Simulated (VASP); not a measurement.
# Li3Ag (Pm-3m) in VASP: notebook, part 2 of 2

VASP 6.6.1. The steps go on from the part before.

### Step 3. Single point, r2SCAN

This run uses another cell than the first one, of 16.82 Å³/atom, 1.035 times its volume.

Contents of POSCAR:

```
Li3Ag
1.0
    4.0669938158      0.0000000000      0.0000000000
    0.0000000000      4.0669938158      0.0000000000
    0.0000000000      0.0000000000      4.0669938158
Li Ag
3 1
Direct
    0.0000000000      0.5000000000      0.5000000000
    0.5000000000      0.0000000000      0.5000000000
    0.5000000000      0.5000000000      0.0000000000
    0.0000000000      0.0000000000      0.0000000000
```

Contents of INCAR.step1:

```
SYSTEM = Li3Ag
ALGO = Normal ; EDIFF = 1E-4
ENCUT = 520 ; GGA = PE
ISMEAR = 0 ; LASPH = .True.
LCHARG = .False. ; LREAL = .False.
LWAVE = .True. ; NBANDS = 18
NELM = 60 ; PREC = Accurate
SIGMA = 0.1
```

Contents of INCAR.step2:

```
SYSTEM = Li3Ag
ALGO = Normal ; EDIFF = 1E-6
ENCUT = 520 ; ISIF = 2
ISMEAR = 0 ; ISTART = 1
LASPH = .True. ; LCHARG = .False.
LMIXTAU = .True. ; LREAL = .False.
LWAVE = .False. ; METAGGA = R2SCAN
NBANDS = 18 ; NELM = 60
PREC = Accurate ; SIGMA = 0.1
```

Contents of KPOINTS:

```
k-points
0
Gamma
  12 12 12
  0 0 0
```

Potentials or basis: VASP PAW PBE potentials, release 64 (Li_sv, Ag).

On the command line:

```sh
cat potpaw_PBE.64/Li_sv/POTCAR potpaw_PBE.64/Ag/POTCAR > POTCAR
cp INCAR.step1 INCAR
mpirun -np 1 vasp_std > vasp.out
cp INCAR.step2 INCAR
mpirun -np 1 vasp_std > vasp.out
```

OUTCAR:

```text
SYSTEM = Li3Ag
   EDIFF = 1E-6
   ENCUT = 520
   ISIF = 2
   ISMEAR = 0
   ISTART = 1
   LASPH = .True.
   LREAL = .False.
   METAGGA = R2SCAN
   NELM = 60
   PREC = Accurate

 ion  position               nearest neighbor table
   1  0.000  0.500  0.500-   4 2.88   4 2.88   4 2.88   4 2.88
   2  0.500  0.000  0.500-   4 2.88   4 2.88   4 2.88   4 2.88
   3  0.500  0.500  0.000-   4 2.88   4 2.88   4 2.88   4 2.88
   4  0.000  0.000  0.000-   1 2.88   2 2.88   3 2.88   1 2.88   2 2.88   1 2.88   3 2.88   1 2.88
                             2 2.88   3 2.88   2 2.88   3 2.88

  LATTYP: Found a simple cubic cell.
 ALAT       =     4.0669938158

  Lattice vectors:

 A1 = (   4.0669938158,   0.0000000000,   0.0000000000)
 A2 = (   0.0000000000,   4.0669938158,   0.0000000000)
 A3 = (   0.0000000000,   0.0000000000,   4.0669938158)

Analysis of symmetry for initial positions (statically):
=====================================================================
 Subroutine PRICEL returns:
 Original cell was already a primitive cell.

 Routine SETGRP: Setting up the symmetry group for a
 simple cubic supercell.

 Subroutine GETGRP returns: Found 48 space group operations
 (whereof 48 operations were pure point group operations)
 out of a pool of 48 trial point group operations.

The static configuration has the point symmetry O_h .

Analysis of symmetry for dynamics (positions and initial velocities):
=====================================================================
 Subroutine PRICEL returns:
 Original cell was already a primitive cell.

 Routine SETGRP: Setting up the symmetry group for a
 simple cubic supercell.

 Subroutine GETGRP returns: Found 48 space group operations
 (whereof 48 operations were pure point group operations)
 out of a pool of 48 trial point group operations.

The dynamic configuration has the point symmetry O_h .

[... 114 lines left out ...]
   NUPDOWN=      -1.0000    fix difference up-down
   EMIN   =  10.00;   EMAX   =-10.00  energy-range for DOS
   EFERMI =   0.00;   METHOD = LEGACY
   ISMEAR =     0;   SIGMA  =   0.10  broadening in eV -4-tet -1-fermi 0-gaus
   EFERMI_NEDOS =   21; number of points for ismear=-14 and -15
   IALGO  =     38    algorithm
   IMIX   =      4    mixing-type and parameters
     AMIX     =   0.40;   BMIX     =  1.00
     AMIX_MAG =   1.60;   BMIX_MAG =  1.00
  volume/ion in A,a.u.               =      16.82       113.49
  Fermi-wavevector in a.u.,A,eV,Ry     =   1.092642  2.064794 16.243547  1.193867
  Thomas-Fermi vector in A             =   2.228912
   LORBIT       =      0    0 simple, 1 ext, 2 COOP (PROOUT), +10 PAW based schemes
   METAGGA = R2SCAN    functional components
   LHFCALC =     F    Hartree Fock is set to
   AEXX    =    0.0000 exact exchange contribution
   IVDW    =     0    specifies the selected vdW correction
   LEPSILON=     F    determine dielectric tensor
   LRPA    =     F    only Hartree local field effects (RPA)
 non-spin polarized calculation
 Gauss-broadening in eV      SIGMA  =   0.10
  energy-cutoff  :      520.00
  volume of cell :       67.27
 maximum number of plane-waves:      1856
   NGX = 15   NGY = 15   NGZ = 15

 number of electron      19.9999999 magnetization

 Free energy of the ion-electron system (eV)
  ---------------------------------------------------
  ext. energy  EPLUGINS =         0.00000000
  ---------------------------------------------------
  free energy    TOTEN  =       -28.93339298 eV

  energy without entropy =      -28.92507291  energy(sigma->0) =      -28.92923294

 E-fermi :   2.9187     XC(G=0):  -9.3439

 val. band max:        2.9130075621   @ k =   0.5000   0.5000   0.2500
 cond. band min:       2.9478983847   @ k =   0.4167   0.4167   0.4167
 fundamental gap:      0.0348908226
 Fermi energy:         2.9187063657

 k-point     1 :       0.0000    0.0000    0.0000
  band No.  band energies     occupation
      1     -44.8003      2.00000
      2     -44.7618      2.00000
      3     -44.7618      2.00000
      4      -2.3962      2.00000
      5      -1.9984      2.00000
      6      -1.9984      2.00000
[... 481 lines left out ...]
      5      -2.0192      2.00000
      6      -1.8054      2.00000
[... 10 lines left out ...]
     17      12.4428      0.00000
     18      13.2780      0.00000

 [... further k-points ...]
[... 5 lines left out ...]
  --------------------------------------------------------------------------------------
  -------------------------------------------------------------------------------------
  Total       -0.1579449     -0.1579449     -0.1579449     -0.0000000      0.0000000      0.0000000
  in kB       -3.7617992     -3.7617992     -3.7617992     -0.0000000      0.0000000      0.0000000
  external PRESSURE =      -3.7617992 kB  Pullay stress =       0.0000000 kB

 VOLUME and BASIS-vectors are now :
 -----------------------------------------------------------------------------
  energy-cutoff  :      520.00
  volume of cell :       67.27
      direct lattice vectors                 reciprocal lattice vectors
     4.066993816  0.000000000  0.000000000     0.245881859  0.000000000  0.000000000
     0.000000000  4.066993816  0.000000000     0.000000000  0.245881859  0.000000000
     0.000000000  0.000000000  4.066993816     0.000000000  0.000000000  0.245881859

 POSITION                                       TOTAL-FORCE (eV/Angst)
 -----------------------------------------------------------------------------------
      0.00000      2.03350      2.03350         0.000000      0.000000      0.000000
      2.03350      0.00000      2.03350         0.000000      0.000000      0.000000
      2.03350      2.03350      0.00000         0.000000      0.000000      0.000000
      0.00000      0.00000      0.00000         0.000000      0.000000      0.000000
 -----------------------------------------------------------------------------------
    total drift:                                0.000000      0.000000     -0.000000

  FREE ENERGIE OF THE ION-ELECTRON SYSTEM (eV)
  ---------------------------------------------------
  free  energy   TOTEN  =       -28.9333929773 eV

  energy  without entropy=      -28.9250729104  energy(sigma->0) =      -28.92923294
```

Wall time 5 min (1 thread of AMD EPYC 7R43 (Zen 3), shared host); peak memory 0.2 GiB.

Results:

```yaml
Free_energy: -28.9334 eV
Band_gap_on_the_k_mesh: zero (band 10 reaches 4.80 eV, above the bottom of band 11 at 2.26 eV)
```

Caveat: the cutoff is under 1.25 times the usual one of these potentials, so pressure, stress and relaxed cells hold a basis-set (Pulay) error; the PAW data sets were made with another functional, which shifts forces and pressure a little.
